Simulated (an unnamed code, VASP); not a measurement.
# W2C: VASP beside the unnamed code, part 2 of 2

Wanted: the spread between two codes on one cell, functional and k mesh. The cell is taken from a series of runs on this material, whose earlier steps may have relaxed, scaled, displaced or heated it; both programs get it as it stands.

VASP 6.6.1 and the unnamed code.

So far: The structure; the unnamed code: zone-centre phonons, PBE.

## Step 3: VASP: zone-centre phonons, PBE

Level of this step: PBE; plane waves and PAW (C, W) (VASP).

The same cell, functional, mesh and smearing now go to VASP, with its own data sets.

Lines of VASP's logs that name or quote its potential files are left out.

INCAR

```
SYSTEM = W2C
PREC = Accurate
ENCUT = 600
EDIFF = 1E-08
NELM = 120
ISMEAR = 1
SIGMA = 0.2
LREAL = .FALSE.
ALGO = Normal
GGA = PE
NBANDS = 14
LASPH = .TRUE.
LORBIT = 11
LWAVE = .FALSE.
LCHARG = .FALSE.
ISIF = 2
IBRION = 8
GGA_COMPAT = .FALSE.
NELMDL = -8
KPAR = 2
```

POSCAR

```
W2C
1.0
    2.8739283236      0.0000000000      0.0000000000
   -1.4369641618      2.4640059875      0.0000000000
    0.0000000000      0.0000000000     28.6000000000
C W
1 2
Direct
    0.0000000000      0.0000000000      0.3496503497
    0.3353766959      0.6707533918      0.3963336730
    0.6646233041      0.3292466082      0.3029670264
```

KPOINTS

```
Automatic mesh
0
Gamma
18 18 1
0 0 0
```

Potentials, in the order of the species: C and W (PBE family, release 64).

Launch:

```bash
> mpirun -np 2 vasp_std
```

Numbers of over 12 decimals in the logs are rounded to 6 here.

The log of the run:

```text
[banner, memory and clock lines left out]
running    2 mpi-ranks, on    1 nodes
 distrk:  each k-point on    1 cores,    2 groups
 distr:  one band on    1 cores,    1 groups

 POSCAR found type information on POSCAR C W
 POSCAR found :  2 types and       3 ions
 LDA part: xc-table for (Slater+PW92), standard interpolation
 POSCAR, INCAR and KPOINTS ok, starting setup
 FFT: planning ... GRIDC
 FFT: planning ... GRID_SOFT
 FFT: planning ... GRID
 WAVECAR not read
 entering main loop
       N       E                     dE             d eps       ncg     rms          rms(c)
DAV:   1     0.106218881266E+03    0.10622E+03   -0.55801E+03  2548   0.919E+02
DAV:   2    -0.228439512472E+02   -0.12906E+03   -0.12256E+03  4568   0.181E+02
DAV:   3    -0.362900089118E+02   -0.13446E+02   -0.13002E+02  3546   0.677E+01
DAV:   4    -0.367494741009E+02   -0.45947E+00   -0.45483E+00  3706   0.147E+01
DAV:   5    -0.367624606702E+02   -0.12987E-01   -0.12972E-01  3592   0.208E+00
DAV:   6    -0.367630177081E+02   -0.55704E-03   -0.55696E-03  3970   0.371E-01
DAV:   7    -0.367630238725E+02   -0.61643E-05   -0.61644E-05  3670   0.363E-02
DAV:   8    -0.367630240438E+02   -0.17134E-06   -0.17134E-06  3948   0.440E-03    0.368E+01
DAV:   9    -0.324605480636E+02    0.43025E+01   -0.19208E+01  3400   0.263E+01    0.130E+01
DAV:  10    -0.321880118592E+02    0.27254E+00   -0.18587E+00  2906   0.985E+00    0.672E+00
DAV:  11    -0.321399381413E+02    0.48074E-01   -0.23019E-01  3520   0.359E+00    0.839E-01
DAV:  12    -0.321323072376E+02    0.76309E-02   -0.31596E-02  3592   0.108E+00    0.273E-01
DAV:  13    -0.321312755085E+02    0.10317E-02   -0.48883E-03  3612   0.478E-01    0.103E-01
DAV:  14    -0.321311540136E+02    0.12149E-03   -0.21766E-04  3774   0.115E-01    0.589E-02
[...]
DAV:  21    -0.321314558904E+02   -0.12504E-04   -0.87110E-07  3298   0.257E-03    0.891E-04
DAV:  22    -0.321314632764E+02   -0.73861E-05   -0.25488E-07  3048   0.107E-03    0.622E-04
DAV:  23    -0.321314660971E+02   -0.28206E-05   -0.75307E-08  3006   0.714E-04    0.140E-04
DAV:  24    -0.321314675458E+02   -0.14487E-05   -0.37331E-08  2892   0.470E-04    0.103E-04
DAV:  25    -0.321314677763E+02   -0.23059E-06   -0.33111E-09  2696   0.163E-04    0.562E-05
DAV:  26    -0.321314679250E+02   -0.14864E-06   -0.26697E-09  2448   0.153E-04    0.359E-05
DAV:  27    -0.321314679637E+02   -0.38748E-07   -0.87289E-10  2350   0.934E-05    0.369E-05
DAV:  28    -0.321314679681E+02   -0.43278E-08   -0.90096E-11  2234   0.349E-05
   1 F= -.32131468E+02 E0= -.32130945E+02  d E =-.157017E-02
 Linear response reoptimize wavefunctions to high precision
DAV:   1    -0.321314679711E+02   -0.29963E-08   -0.49858E-11  2324   0.240E-05
DAV:   2    -0.321314679711E+02   -0.16371E-10    0.11983E-11  2120   0.104E-05
 Linear response DOF=           6
 Linear response progress:
  Degree of freedom:   1/  6
       N       E                     dE             d eps       ncg     rms          rms(c)
RMM:   1    -0.119833197533E+00   -0.11983E+00    0.64330E-02  6243   0.203E+00
RMM:   2    -0.117968233918E+00    0.18650E-02   -0.44243E-03  4107   0.528E-01    0.263E-01
RMM:   3    -0.118239860592E+00   -0.27163E-03   -0.89960E-04  4008   0.184E-01    0.140E-01
RMM:   4    -0.119338418556E+00   -0.10986E-02   -0.80322E-04  3908   0.160E-01    0.241E-02
RMM:   5    -0.119173036024E+00    0.16538E-03   -0.38281E-05  4197   0.416E-02    0.224E-03
RMM:   6    -0.119195470848E+00   -0.22435E-04   -0.33648E-06  4518   0.831E-03    0.128E-03
RMM:   7    -0.119180836502E+00    0.14634E-04   -0.29199E-07  4211   0.296E-03    0.407E-04
RMM:   8    -0.119186417685E+00   -0.55812E-05   -0.41131E-08  4366   0.106E-03    0.142E-04
RMM:   9    -0.119185249501E+00    0.11682E-05    0.90327E-10  4457   0.348E-04    0.128E-05
RMM:  10    -0.119185238636E+00    0.10865E-07   -0.98734E-09  4833   0.842E-05    0.698E-06
RMM:  11    -0.119185227778E+00    0.10858E-07    0.97563E-09  4511   0.254E-05    0.349E-06
RMM:  12    -0.119185251024E+00   -0.23246E-07   -0.45631E-09  4756   0.840E-06    0.106E-06
RMM:  13    -0.119185251366E+00   -0.34226E-09   -0.42043E-10  3722   0.312E-06    0.302E-07
 first order change of Fermi-energy   0.42815E-03
 force on displaced ion       1 direction 1 : -14.804   0.000   0.000
 Linear response progress:
  Degree of freedom:   2/  6
       N       E                     dE             d eps       ncg     rms          rms(c)
RMM:   1    -0.119659571338E+00   -0.11966E+00    0.62534E-02  6227   0.203E+00
RMM:   2    -0.117841428723E+00    0.18181E-02   -0.43687E-03  4097   0.524E-01    0.259E-01
RMM:   3    -0.118127501587E+00   -0.28607E-03   -0.87312E-04  3992   0.181E-01    0.138E-01
RMM:   4    -0.119232516650E+00   -0.11050E-02   -0.79299E-04  3919   0.159E-01    0.249E-02
RMM:   5    -0.119175985894E+00    0.56531E-04   -0.48630E-05  4350   0.407E-02    0.222E-02
RMM:   6    -0.119068265405E+00    0.10772E-03   -0.15948E-05  4156   0.213E-02    0.234E-03
RMM:   7    -0.119083361153E+00   -0.15096E-04   -0.75721E-07  4366   0.476E-03    0.919E-04
RMM:   8    -0.119077976103E+00    0.53851E-05   -0.46898E-08  4372   0.133E-03    0.173E-04
RMM:   9    -0.119079155763E+00   -0.11797E-05   -0.37001E-08  4550   0.387E-04    0.800E-05
RMM:  10    -0.119078807182E+00    0.34858E-06    0.15537E-08  4532   0.142E-04    0.209E-05
RMM:  11    -0.119078962291E+00   -0.15511E-06    0.12628E-08  4688   0.459E-05    0.927E-06
RMM:  12    -0.119078927662E+00    0.34628E-07    0.14658E-08  4707   0.165E-05    0.253E-06
RMM:  13    -0.119078957835E+00   -0.30172E-07    0.45682E-09  4673   0.730E-06    0.704E-07
RMM:  14    -0.119078957097E+00    0.73744E-09    0.28714E-09  3940   0.304E-06    0.225E-07
 first order change of Fermi-energy   0.23051E-02
 force on displaced ion       1 direction 2 :  -0.000 -14.615  -0.089
 Linear response progress:
  Degree of freedom:   3/  6
       N       E                     dE             d eps       ncg     rms          rms(c)
RMM:   1    -0.143362794686E+00   -0.14336E+00    0.18588E-01  6188   0.224E+00
RMM:   2    -0.146935114313E+00   -0.35723E-02   -0.51534E-03  4142   0.568E-01    0.613E-01
RMM:   3    -0.147985327688E+00   -0.10502E-02   -0.35564E-03  4189   0.330E-01    0.470E-01
RMM:   4    -0.150428078140E+00   -0.24428E-02   -0.56994E-03  4840   0.328E-01    0.277E-01
RMM:   5    -0.147597979360E+00    0.28301E-02   -0.21834E-03  4128   0.235E-01    0.261E-02
RMM:   6    -0.147379129993E+00    0.21885E-03   -0.98978E-05  4144   0.567E-02    0.117E-02
RMM:   7    -0.147352728679E+00    0.26401E-04   -0.49553E-06  4549   0.119E-02    0.297E-03
RMM:   8    -0.147341274189E+00    0.11454E-04   -0.49642E-07  4419   0.336E-03    0.832E-04
RMM:   9    -0.147338585940E+00    0.26882E-05   -0.44131E-09  4447   0.978E-04    0.239E-04
RMM:  10    -0.147339578889E+00   -0.99295E-06   -0.42191E-09  4315   0.480E-04    0.172E-04
RMM:  11    -0.147339374219E+00    0.20467E-06    0.11118E-08  4505   0.397E-04    0.995E-05
RMM:  12    -0.147339331145E+00    0.43073E-07    0.18543E-08  4645   0.230E-04    0.362E-05
RMM:  13    -0.147339336872E+00   -0.57265E-08    0.34344E-08  4767   0.145E-04    0.256E-05
 first order change of Fermi-energy   0.45735E-04
 force on displaced ion       1 direction 3 :  -0.000  -0.089 -22.895
 Linear response progress:
  Degree of freedom:   4/  6
       N       E                     dE             d eps       ncg     rms          rms(c)
RMM:   1    -0.110342929700E+00   -0.11034E+00   -0.98338E-02  8084   0.195E+00
RMM:   2    -0.108177212911E+00    0.21657E-02   -0.32348E-03  7062   0.365E-01    0.198E-01
RMM:   3    -0.107139037362E+00    0.10382E-02   -0.52013E-04  7366   0.131E-01    0.118E-01
RMM:   4    -0.106564903754E+00    0.57413E-03   -0.59509E-04  7310   0.147E-01    0.194E-02
RMM:   5    -0.106582861264E+00   -0.17958E-04   -0.12274E-05  8165   0.195E-02    0.346E-03
RMM:   6    -0.106583971244E+00   -0.11100E-05   -0.13129E-06  7973   0.539E-03    0.258E-03
RMM:   7    -0.106583490047E+00    0.48120E-06   -0.35559E-07  7808   0.258E-03    0.683E-04
RMM:   8    -0.106581580786E+00    0.19093E-05   -0.29133E-08  7966   0.892E-04    0.172E-04
RMM:   9    -0.106580967008E+00    0.61378E-06   -0.29965E-09  8392   0.275E-04    0.535E-05
RMM:  10    -0.106580887327E+00    0.79681E-07    0.59803E-09  7992   0.108E-04    0.184E-05
RMM:  11    -0.106580905373E+00   -0.18045E-07   -0.17728E-08  8526   0.291E-05    0.797E-06
RMM:  12    -0.106580924727E+00   -0.19354E-07   -0.33847E-09  7768   0.152E-05    0.134E-06
RMM:  13    -0.106580928312E+00   -0.35849E-08   -0.52981E-09  8291   0.572E-06    0.594E-07
 first order change of Fermi-energy  -0.86329E-03
 force on displaced ion       2 direction 1 :  -6.729   0.021  -0.002
 Linear response progress:
  Degree of freedom:   5/  6
       N       E                     dE             d eps       ncg     rms          rms(c)
RMM:   1    -0.110346767809E+00   -0.11035E+00   -0.98738E-02  4513   0.195E+00
RMM:   2    -0.108134292275E+00    0.22125E-02   -0.32287E-03  3920   0.364E-01    0.198E-01
RMM:   3    -0.107074522920E+00    0.10598E-02   -0.52674E-04  4076   0.132E-01    0.118E-01
RMM:   4    -0.106490198661E+00    0.58432E-03   -0.60311E-04  4015   0.148E-01    0.196E-02
RMM:   5    -0.106508923031E+00   -0.18724E-04   -0.14058E-05  4511   0.205E-02    0.747E-03
RMM:   6    -0.106507726495E+00    0.11965E-05   -0.32965E-06  4357   0.814E-03    0.267E-03
RMM:   7    -0.106507596311E+00    0.13018E-06   -0.26201E-07  4230   0.265E-03    0.678E-04
RMM:   8    -0.106505294153E+00    0.23022E-05   -0.32482E-08  4476   0.913E-04    0.132E-04
RMM:   9    -0.106504902480E+00    0.39167E-06   -0.38027E-09  4635   0.257E-04    0.638E-05
RMM:  10    -0.106504781708E+00    0.12077E-06    0.13589E-09  4420   0.114E-04    0.162E-05
RMM:  11    -0.106504809973E+00   -0.28265E-07    0.34951E-09  4669   0.312E-05    0.871E-06
RMM:  12    -0.106504832035E+00   -0.22062E-07    0.29175E-09  4441   0.214E-05    0.339E-06
RMM:  13    -0.106504841013E+00   -0.89776E-08   -0.15942E-09  4546   0.102E-05    0.241E-06
 first order change of Fermi-energy  -0.61796E-01
 force on displaced ion       2 direction 2 :  -0.000  -6.894   0.099
 Linear response progress:
  Degree of freedom:   6/  6
       N       E                     dE             d eps       ncg     rms          rms(c)
RMM:   1    -0.161560251167E+00   -0.16156E+00   -0.10271E-01  4500   0.192E+00
RMM:   2    -0.158066133708E+00    0.34941E-02   -0.40738E-03  4011   0.408E-01    0.520E-01
RMM:   3    -0.157782448066E+00    0.28369E-03   -0.61281E-04  4350   0.140E-01    0.303E-01
RMM:   4    -0.157787583960E+00   -0.51359E-05   -0.22707E-04  4069   0.111E-01    0.715E-02
RMM:   5    -0.157828902369E+00   -0.41318E-04   -0.27855E-05  4523   0.293E-02    0.132E-02
RMM:   6    -0.157811688879E+00    0.17213E-04   -0.11498E-05  4254   0.176E-02    0.121E-02
RMM:   7    -0.157786422730E+00    0.25266E-04   -0.42182E-06  4129   0.116E-02    0.153E-03
RMM:   8    -0.157786012469E+00    0.41026E-06   -0.22342E-07  4448   0.256E-03    0.846E-04
RMM:   9    -0.157785445259E+00    0.56721E-06   -0.18452E-08  4369   0.736E-04    0.240E-04
RMM:  10    -0.157785259628E+00    0.18563E-06   -0.13185E-08  4491   0.297E-04    0.848E-05
RMM:  11    -0.157785912875E+00   -0.65325E-06   -0.12541E-08  4485   0.197E-04    0.790E-05
RMM:  12    -0.157786162043E+00   -0.24917E-06   -0.20691E-08  4586   0.854E-05    0.318E-05
RMM:  13    -0.157786747667E+00   -0.58562E-06   -0.38940E-08  4751   0.127E-04    0.160E-05
RMM:  14    -0.157786859484E+00   -0.11182E-06   -0.40322E-08  4626   0.381E-05    0.972E-06
RMM:  15    -0.157786862337E+00   -0.28529E-08   -0.88052E-08  4636   0.327E-05    0.489E-06
 first order change of Fermi-energy   0.44632E+00
 force on displaced ion       2 direction 3 :   0.000   0.122 -14.922
 Linear response finished
```

From OUTCAR (step 3):

```text
ion  position               nearest neighbor table
   1  0.000  0.000  0.350-   3 2.12   2 2.12   3 2.12   2 2.12   3 2.12   2 2.12
   2  0.335  0.671  0.396-   1 2.12   1 2.12   1 2.12   3 3.12   3 3.15   3 3.15
   3  0.665  0.329  0.303-   1 2.12   1 2.12   1 2.12   2 3.12   2 3.15   2 3.15

  LATTYP: Found a base centered orthorhombic cell.
 ALAT       =     2.8739283236
 B/A-ratio  =     1.7147302995
 C/A-ratio  =     9.9515355916

 Subroutine GETGRP returns: Found  4 space group operations
 (whereof  2 operations were pure point group operations)

The static configuration has the point symmetry C_1h.
 The point group associated with its full space group is C_2h.

 Found     91 irreducible k-points:

   k-points           NKPTS =     91   k-points in BZ     NKDIM =     91   number of bands    NBANDS=     14

   dimension x,y,z NGX =    24 NGY =   24 NGZ =  240
   dimension x,y,z NGXF=    48 NGYF=   48 NGZF=  480

   ENCUT  =  600.0 eV  44.10 Ry    6.64 a.u.   5.74  5.70 57.12*2*pi/ulx,y,z

   NELECT =      16.0000    total number of electrons

 k-points in reciprocal lattice and weights: Automatic mesh
   0.00000000  0.00000000  0.00000000       0.003
   0.05555556 -0.00000000  0.00000000       0.012
   0.11111111 -0.00000000  0.00000000       0.012
   0.16666667 -0.00000000  0.00000000       0.012
   0.22222222 -0.00000000  0.00000000       0.012
   0.27777778 -0.00000000  0.00000000       0.012
   0.33333333 -0.00000000  0.00000000       0.012
   0.38888889 -0.00000000  0.00000000       0.012
   0.44444444 -0.00000000  0.00000000       0.012
[...]
0.11111111  0.44444444  0.00000000       0.006
   0.00000000  0.50000000  0.00000000       0.003

 average (electrostatic) potential at core
       1 -58.1655       2 -48.6085       3 -48.6085

  Total        0.0236919      0.6456648     -0.0700093      0.0000000      0.0002318      0.0000000
  in kB        0.1874246      5.1078007     -0.5538379      0.0000000      0.0018335      0.0000000
  external PRESSURE =       1.5804625 kB  Pullay stress =       0.0000000 kB

  energy-cutoff  :      600.00
  volume of cell :      202.53
      direct lattice vectors                 reciprocal lattice vectors
     2.873928324  0.000000000  0.000000000     0.347955790  0.202921585  0.000000000
    -1.436964162  2.464005988  0.000000000     0.000000000  0.405843170  0.000000000
     0.000000000  0.000000000 28.600000000     0.000000000  0.000000000  0.034965035

 POSITION                                       TOTAL-FORCE (eV/Angst)
 -----------------------------------------------------------------------------------
      0.00000      0.00000     10.00000         0.000000      0.000000      0.000000
      0.00000      1.65274     11.33514         0.000000      0.000115     -0.017204
      1.43696      0.81127      8.66486        -0.000000     -0.000115      0.017204
 -----------------------------------------------------------------------------------
    total drift:                                0.000000      0.000000      0.000000

 Eigenvectors and eigenvalues of the dynamical matrix
 ----------------------------------------------------

   1 f  =   21.934271 THz   137.817088 2PiTHz  731.648518 cm-1    90.712814 meV
             X         Y         Z           dx          dy          dz
      0.000000  0.000000 10.000000     0.000000    0.010532    0.983998
      0.000000  1.652740 11.335143    -0.000000   -0.001398   -0.125763
      1.436964  0.811266  8.664857     0.000000   -0.001398   -0.125763

   2 f  =   17.637314 THz   110.818510 2PiTHz  588.317458 cm-1    72.942036 meV
             X         Y         Z           dx          dy          dz
      0.000000  0.000000 10.000000     0.984060    0.000000   -0.000000
      0.000000  1.652740 11.335143    -0.125751   -0.000000    0.000000
      1.436964  0.811266  8.664857    -0.125751   -0.000000    0.000000

   3 f  =   17.523432 THz   110.102971 2PiTHz  584.518774 cm-1    72.471059 meV
             X         Y         Z           dx          dy          dz
      0.000000  0.000000 10.000000    -0.000000    0.984006   -0.010514
      0.000000  1.652740 11.335143     0.000000   -0.125732    0.001468
      1.436964  0.811266  8.664857     0.000000   -0.125732    0.001468

   4 f  =    4.945694 THz    31.074715 2PiTHz  164.970609 cm-1    20.453740 meV
             X         Y         Z           dx          dy          dz
      0.000000  0.000000 10.000000    -0.000000    0.000000   -0.000000
      0.000000  1.652740 11.335143     0.000000   -0.015626    0.706934
      1.436964  0.811266  8.664857    -0.000000    0.015626   -0.706934

   5 f  =    2.934472 THz    18.437832 2PiTHz   97.883454 cm-1    12.135996 meV
             X         Y         Z           dx          dy          dz
      0.000000  0.000000 10.000000    -0.000000    0.000000    0.000000
      0.000000  1.652740 11.335143     0.000000    0.706934    0.015626
      1.436964  0.811266  8.664857    -0.000000   -0.706934   -0.015626

   6 f  =    2.837553 THz    17.828871 2PiTHz   94.650581 cm-1    11.735171 meV
             X         Y         Z           dx          dy          dz
      0.000000  0.000000 10.000000    -0.000000   -0.000000   -0.000000
      0.000000  1.652740 11.335143    -0.707107    0.000000   -0.000000
      1.436964  0.811266  8.664857     0.707107   -0.000000   -0.000000

   7 f/i=    0.000278 THz     0.001747 2PiTHz    0.009276 cm-1     0.001150 meV
             X         Y         Z           dx          dy          dz
      0.000000  0.000000 10.000000     0.177838    0.000000   -0.000000
      0.000000  1.652740 11.335143     0.695835    0.000000   -0.000000
      1.436964  0.811266  8.664857     0.695835    0.000000   -0.000000

   8 f/i=    0.001472 THz     0.009247 2PiTHz    0.049093 cm-1     0.006087 meV
             X         Y         Z           dx          dy          dz
      0.000000  0.000000 10.000000     0.000000   -0.170408    0.050923
      0.000000  1.652740 11.335143     0.000000   -0.666624    0.199490
      1.436964  0.811266  8.664857     0.000000   -0.666624    0.199490

   9 f/i=    0.003152 THz     0.019804 2PiTHz    0.105135 cm-1     0.013035 meV
             X         Y         Z           dx          dy          dz
      0.000000  0.000000 10.000000    -0.000000   -0.050815   -0.170422
      0.000000  1.652740 11.335143    -0.000000   -0.199504   -0.666622
      1.436964  0.811266  8.664857    -0.000000   -0.199504   -0.666622

 ELASTIC MODULI CONTR FROM IONIC RELAXATION (kBar)
 Direction    XX          YY          ZZ          XY          YZ          ZX
 --------------------------------------------------------------------------------
 XX        -346.7894   -196.2976   -373.1478      0.0000     86.1243     -0.0000
 YY        -196.2976   -387.0575   -391.6567      0.0000    -81.7300     -0.0000
 ZZ        -373.1478   -391.6567   -519.4980      0.0000      7.3500     -0.0000
 XY           0.0000      0.0000      0.0000    -62.5590     -0.0000     80.1636
 YZ          86.1243    -81.7300      7.3500     -0.0000    -83.0860      0.0000
 ZX          -0.0000     -0.0000     -0.0000     80.1636      0.0000   -102.7222
 --------------------------------------------------------------------------------
```

## Step 4: Comparison

Known differences besides the potentials themselves: the unnamed code cuts the interaction across the vacuum, VASP repeats the sheet without a dipole correction; the data sets hold 32 valence electrons in the unnamed code (on its PAW soft_1 files) and 16 in VASP; the cutoff is 420 eV in the unnamed code and 600 eV in VASP. Total energies have different zeros and are not compared.

The two programs side by side:

```tsv
quantity	unnamed code	VASP	difference
optical mode 1 (cm⁻¹)	92.6	94.7	-2.15 %
optical mode 2 (cm⁻¹)	95.9	97.9	-2.05 %
optical mode 3 (cm⁻¹)	162.7	165.0	-1.40 %
optical mode 4 (cm⁻¹)	574.0	584.5	-1.81 %
optical mode 5 (cm⁻¹)	577.3	588.3	-1.87 %
optical mode 6 (cm⁻¹)	717.7	731.6	-1.91 %
```

Modes are paired by rising frequency, not by their patterns, so a pair may set unlike modes beside each other; they are those without the splitting of longitudinal modes. Where the cell holds vacuum, a pressure given here is an average over it and none of the material.

## Step 5: Outcome

| Quantity | Value |
| --- | --- |
| r.m.s. difference of the optical zone-centre modes, each program's sorted by frequency (zone-centre phonons, PBE) | 8.6 cm⁻¹ |
| difference in optical mode 1 (zone-centre phonons, PBE) | -2.1 % |

In words: The r.m.s. difference of the optical zone-centre modes, each program's sorted by frequency is 8.6 cm⁻¹ (zone-centre phonons, PBE). The data sets hold unlike numbers of valence electrons (32 in the unnamed code and 16 in VASP), so part of the differences may come from the potentials. Among the rows given in per cent, the largest difference of the zone-centre phonons, PBE pair is in optical mode 1, -2.1 %. Such differences can come from data sets, numerical settings and the points named under the comparisons, not from the functional's error against experiment.

[Lines on the potential files, build, host, timing and source positions are cut from VASP's logs without a mark.]

[Logs are printed without paths, hosts, clocks, repeated set-up lines and the standing remarks that a program may print on its own settings, such as how far it seeks lower states.]

[Hosts, paths, dates, database ids (printed as entryN), source tags and the programs' standing remarks are cut or masked in the printed files.]

[VASP runs that did not converge can be left out without a line of their own.]
